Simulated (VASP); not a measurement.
VASP runs on ZnTe (space group F-43m) share one base input (PBE GGA, plane waves, VASP's PBE PAW potentials (set 64)) and change the settings named in each case.

### INCAR
```
! general
SYSTEM  = ZnTe
PREC    = Accurate
ENCUT   = 300
LREAL   = .False.
LASPH   = .True.

! electronic loop
EDIFF   = 1E-6
NELM    = 100
ALGO    = Normal
LMAXMIX = 4

! smearing
ISMEAR  = 0
SIGMA   = 0.01

! functional
GGA     = PE

! ions
ISIF    = 2

! output
LWAVE   = .False.
LCHARG  = .False.
```

File POSCAR:
```
ZnTe
1.0
  0.0000000000   3.0357540000   3.0357540000
  3.0357540000   0.0000000000   3.0357540000
  3.0357540000   3.0357540000   0.0000000000
Zn Te
1 1
Cart
  3.0357540000   3.0357540000   3.0357540000
  1.5178770000   1.5178770000   1.5178770000
```

File KPOINTS:
```
Automatic
0
Gamma
  6 6 6
0 0 0
```

POTCAR, in this order: Zn Te (PBE.64 set). Program: vasp_std.

```json
[
 {"change": "base run", "E(σ→0) (eV/atom)": "-2.5774", "pressure (GPa)": "2.66"},
 {"change": "GGA removed, POTCAR Zn Te (LDA.64 set)", "E(σ→0) (eV/atom)": "-3.2284", "pressure (GPa)": "-1.78"},
 {"change": "GGA_COMPAT = .FALSE., LNONCOLLINEAR = .TRUE., LSORBIT = .TRUE., MAGMOM = 0.0 0.0 0.0 0.0 0.0 0.0, program vasp_ncl", "E(σ→0) (eV/atom)": "-2.6253", "pressure (GPa)": "2.71"},
 {"change": "KPOINTS 1×1×1 Γ-centred mesh", "E(σ→0) (eV/atom)": "4.4176", "pressure (GPa)": "44.28"}
]
```
 Energies of different potentials or functionals have different zeros.  Unless said otherwise, spin-orbit coupling is left out, though it shifts the bands of the heavy elements here. At 300 eV the pressure can carry a Pulay error.

Left out are runs that ran out of time, are held back, or changed the cell or the kind of run, fixed moments of cells without a moment, rows past the twelfth, gaps on odd meshes, pressures of charged cells and columns that move by less than the noise.

The structure comes from a computed database's ZnTe entry; how it stands against other phases isn't given here. The cell was not relaxed at this level, its lattice was scaled by up to 2.5 %.
